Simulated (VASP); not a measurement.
Here is a VASP 6.6.1 calculation.

The input INCAR:

```
PREC = Accurate
ENCUT = 520
EDIFF = 1E-6
ISMEAR = 0
SIGMA = 0.1
LREAL = False
LASPH = True
NELM = 100
ALGO = Fast
ISIF = 2
LWAVE = False
LCHARG = False
LDIPOL = True
IDIPOL = 3
DIPOL = 0.5 0.5 0.300
GGA = PE
NBANDS = 20
```

Contents of KPOINTS:

```
Automatic mesh
0
Gamma
  12 12 1
```

File POSCAR:

```
GaB4
1.0
    3.0017451927      0.0000000000      0.0000000000
   -1.5008725963      2.5995875926      0.0000000000
    0.0000000000      0.0000000000     30.0006558400
Ga B
1 4
Direct
    0.0000000000      0.0000000000      0.2999934417
    0.3333333333      0.6666666667      0.2434517904
    0.6666666667      0.3333333333      0.2434517904
    0.3333333333      0.6666666667      0.3565350930
    0.6666666667      0.3333333333      0.3565350930
```

Potentials or basis: VASP PAW PBE potentials, release 64 (Ga_d, B).

Command:

```bash
$ cat potpaw_PBE.64/Ga_d/POTCAR potpaw_PBE.64/B/POTCAR > POTCAR
$ mpirun -np 1 vasp_std > vasp.out
```

Problem. Estimate the band gap on the k mesh.

Solution. None (metal or under the smearing width).

Problem. Estimate the largest force.

Solution. 0.009 eV/Å.

Forces on the atoms (eV/Å):
```
Ga   0.000  0.000  0.000
B    0.000  0.000 -0.009
B    0.000  0.000 -0.009
B    0.000  0.000  0.009
B    0.000  0.000  0.009
```

Run time: the PBE single point behind this (5 atoms in its input) needed 79 s on one MPI rank of Intel Xeon 6975P-C (Granite Rapids). The host was shared with other jobs.
